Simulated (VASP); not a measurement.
Consider the following.

```
Ir
1.0
    6.70621     0.00000     0.00000
    0.00000     2.73780     0.00000
    0.00000     0.00000    29.35035
Ir
18
Direct
  0.67679   0.25000   0.27627
  0.99919   0.75000   0.30051
  0.32990   0.25000   0.32238
  0.66318   0.75000   0.35271
  0.00125   0.25000   0.37988
  0.33222   0.75000   0.40469
  0.66377   0.25000   0.43272
  0.99818   0.75000   0.45945
  0.33288   0.25000   0.48551
  0.66712   0.75000   0.51449
  0.00182   0.25000   0.54055
  0.33623   0.75000   0.56728
  0.66778   0.25000   0.59531
  0.99875   0.75000   0.62012
  0.33682   0.25000   0.64729
  0.67010   0.75000   0.67762
  0.00081   0.25000   0.69949
  0.32321   0.75000   0.72373
```

These are PBE GGA, VASP's PBE PAW potentials (set 64) (plane waves; VASP) values and carry that method's errors. Run with PREC = Normal, LREAL = Auto, 400 eV cut-off, 4×10×1 Γ-centred mesh, first-order Methfessel-Paxton smearing of 0.10 eV, potentials Ir.

Unless said otherwise, spin-orbit coupling is left out, though it shifts the bands of the heavy elements here.

Problem. What does the run give for the energy per atom (σ→0), band gap (on the k-mesh) with the smallest direct gap where there is one?

Solution. 
band gap (on the k-mesh): none (metal, semimetal or under 0.01 eV)
energy per atom (σ→0): -820.4 kJ/mol of atoms

Total energies compare only between runs with the same potentials, cut-off and functional.

The cell is a thin slab with vacuum, built from Ir (fcc): (211) face.
